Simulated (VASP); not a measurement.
Input:

```
CELL_PARAMETERS angstrom
      0.00000     2.84158     2.84158
      2.84158     0.00000     2.84158
      2.84158     2.84158     0.00000
ATOMIC_POSITIONS crystal
  Li 0.25000 0.25000 0.25000
  Li 0.75000 0.75000 0.75000
  S  0.00000 0.00000 0.00000
```

The numbers are results of r2SCAN meta-GGA, VASP's PBE PAW potentials (set 64) (plane waves; VASP), not measurements. Numerical set-up: 520 eV cut-off, 9×9×9 Γ-centred mesh, Gaussian smearing of 0.010 eV, potentials Li_sv S.

Q: Estimate the energy per atom (σ→0).

A: 
| Quantity | Result |
|---|---|
| energy per atom (σ→0) | -5.794 eV/atom |

The absolute energy has meaning only against runs of the same code, potentials and settings.

The compound is Li2S in the antifluorite structure. It was relaxed first.
